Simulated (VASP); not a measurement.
Computed with PBE GGA, VASP's PBE PAW potentials (set 64) (plane waves; VASP 6.6.1).

Input for VASP

### KPOINTS
```
Automatic mesh
0
Gamma
  4 8 1
0 0 0
```

POSCAR:
```
Pb(211) slab
1
    8.7107112967     0.0000000000     0.0000000000
    0.0000000000     3.5561336420     0.0000000000
    0.0000000000     0.0000000000    29.6117343060
Pb
14
Direct
  0.8407239365   0.2500000000   0.2791162288
  0.1559974796   0.7500000000   0.3093311728
  0.5026621866   0.2500000000   0.3435203791
  0.8326106724   0.7500000000   0.3754185094
  0.1661474477   0.2500000000   0.4118246664
  0.5011859520   0.7500000000   0.4465166486
  0.8330912233   0.2500000000   0.4828485986
  0.1669087767   0.7500000000   0.5171514014
  0.4988140480   0.2500000000   0.5534833514
  0.8338525523   0.7500000000   0.5881753336
  0.1673893276   0.2500000000   0.6245814906
  0.4973378134   0.7500000000   0.6564796209
  0.8440025204   0.2500000000   0.6906688272
  0.1592760635   0.7500000000   0.7208837712
```

**INCAR**
```
SYSTEM  =  Pb(211) slab
PREC  =  Normal; ENCUT  =  400; LREAL  =  .FALSE.
LASPH  =  .TRUE.
EDIFF  =  1E-6; NELM  =  100; NELMIN  =  4
ALGO  =  Normal; LMAXMIX  =  4
ISMEAR  =  1; SIGMA  =  0.1
GGA  =  PE
LWAVE  =  .FALSE.; LCHARG  =  .FALSE.; LORBIT  =  11
LVHAR  =  .TRUE.
DIPOL  =  0.5 0.5 0.5
LDIPOL  =  .TRUE.; IDIPOL  =  3
```

POTCAR, in this order: Pb_d (PBE.64 set). Program: vasp_std. Read from the step before: WAVECAR.

Output

### OSZICAR
```
       N       E                     dE             d eps       ncg     rms          rms(c)
DAV:   1    -0.487165198294E+02   -0.48717E+02   -0.72946E-06  2436   0.315E-02    0.159E-03
DAV:   2    -0.487165197626E+02    0.66793E-07   -0.32098E-06  2732   0.424E-02    0.153E-03
DAV:   3    -0.487165192627E+02    0.49998E-06   -0.73962E-07  2543   0.197E-02    0.355E-04
DAV:   4    -0.487165192674E+02   -0.47439E-08   -0.52396E-07  2151   0.487E-03
   1 F= -.48716519E+02 E0= -.48711865E+02  d E =-.139623E-01
```

OUTCAR:
```
------------------------ aborting loop because EDIFF is reached ----------------------------------------
  FORCE on cell =-STRESS in cart. coord.  units (eV):
  Direction    XX          YY          ZZ          XY          YZ          ZX
  --------------------------------------------------------------------------------------
  Total       -2.6167220     -1.9400999     -1.0882190      0.0000000      0.0000000      0.1596484
  in kB       -4.5705939     -3.3887470     -1.9007777      0.0000000      0.0000000      0.2788558
  external PRESSURE =      -3.2867062 kB  Pullay stress =       0.0000000 kB
  volume of cell :      917.27
      direct lattice vectors                 reciprocal lattice vectors
     8.710711297  0.000000000  0.000000000     0.114801187  0.000000000  0.000000000
     0.000000000  3.556133642  0.000000000     0.000000000  0.281204280  0.000000000
     0.000000000  0.000000000 29.611734306     0.000000000  0.000000000  0.033770396
 POSITION                                       TOTAL-FORCE (eV/Angst)
 -----------------------------------------------------------------------------------
      7.32330      0.88903      8.26512         0.052527     -0.000000      0.080273
      1.35885      2.66710      9.15983        -0.046920      0.000000      0.000501
      4.37855      0.88903     10.17223        -0.008466     -0.000000     -0.038499
      7.25263      2.66710     11.11679        -0.032515     -0.000000      0.094280
      1.44726      0.88903     12.19484        -0.015969     -0.000000     -0.027730
      4.36569      2.66710     13.22213         0.018068     -0.000000     -0.134543
      7.25682      0.88903     14.29798         0.017804     -0.000000     -0.036737
      1.45389      2.66710     15.31375        -0.017804      0.000000      0.036737
      4.34503      0.88903     16.38960        -0.018068      0.000000      0.134543
      7.26345      2.66710     17.41689         0.015969     -0.000000      0.027730
      1.45808      0.88903     18.49494         0.032515      0.000000     -0.094280
      4.33217      2.66710     19.43950         0.008466     -0.000000      0.038499
      7.35186      0.88903     20.45190         0.046920     -0.000000     -0.000501
      1.38741      2.66710     21.34662        -0.052527     -0.000000     -0.080273
 -----------------------------------------------------------------------------------
    total drift:                                0.000000     -0.000000      0.000000
  FREE ENERGIE OF THE ION-ELECTRON SYSTEM (eV)
  ---------------------------------------------------
  free  energy   TOTEN  =       -48.7165192674 eV

  energy  without entropy=      -48.7025570159  energy(sigma->0) =      -48.71186518

 total charge

# of ion       s       p       d       tot
------------------------------------------
    1        1.393   0.730   9.802  11.926
    2        1.395   0.727   9.803  11.926
    3        1.403   0.708   9.805  11.916
    4        1.398   0.752   9.808  11.958
    5        1.404   0.722   9.807  11.933
    6        1.402   0.724   9.806  11.932
    7        1.407   0.705   9.807  11.919
    8        1.407   0.705   9.807  11.919
    9        1.402   0.724   9.806  11.932
   10        1.404   0.722   9.807  11.933
   11        1.398   0.752   9.808  11.958
   12        1.403   0.708   9.805  11.916
   13        1.395   0.727   9.803  11.926
   14        1.393   0.730   9.802  11.926
--------------------------------------------------
tot         19.605  10.136 137.276 167.017
```
(Selected blocks of OUTCAR.)

File OUTCAR:
```
 val. band max:        1.3560534489   @ k =   0.0000   0.2500   0.0000

 cond. band min:       1.3623935662   @ k =   0.2500   0.3750   0.0000


 Fermi energy:         1.3607976466

 k-point     1 :       0.0000    0.0000    0.0000
  band No.  band energies     occupation
      1     -15.8629      2.00000
      2     -15.8091      2.00000
      3     -15.7908      2.00000
      4     -15.7767      2.00000
      5     -15.7592      2.00000
      6     -15.7568      2.00000
      7     -15.7380      2.00000
      8     -15.7261      2.00000
      9     -15.7248      2.00000
     10     -15.7170      2.00000
     11     -15.7144      2.00000
     12     -15.6997      2.00000
     13     -15.6982      2.00000
     14     -15.6963      2.00000
     15     -15.6899      2.00000
     16     -15.6891      2.00000
     17     -15.6830      2.00000
     18     -15.6816      2.00000
     19     -15.6786      2.00000
     20     -15.6630      2.00000
     21     -15.6626      2.00000
     22     -15.6589      2.00000
     23     -15.6577      2.00000
     24     -15.6556      2.00000
     25     -15.6477      2.00000
     26     -15.6471      2.00000
     27     -15.6442      2.00000
     28     -15.6399      2.00000
     29     -15.6385      2.00000
     30     -15.6337      2.00000
     31     -15.6310      2.00000
     32     -15.6181      2.00000
     33     -15.6181      2.00000
     34     -15.6161      2.00000
     35     -15.6086      2.00000
     36     -15.6032      2.00000
     37     -15.5988      2.00000
     38     -15.5963      2.00000
     39     -15.5934      2.00000
     40     -15.5880      2.00000
     41     -15.5830      2.00000
     42     -15.5804      2.00000
     43     -15.5770      2.00000
     44     -15.5480      2.00000
     45     -15.5478      2.00000
     46     -15.5462      2.00000
     47     -15.5431      2.00000
     48     -15.5397      2.00000
     49     -15.5374      2.00000
     50     -15.5317      2.00000
     51     -15.5148      2.00000
...
```

The run did not end as a converged relaxation.  Unless said otherwise, spin-orbit coupling is left out, though it shifts the bands of the heavy elements here.

The cell is a thin slab with vacuum, built from Pb (fcc): (211) face.
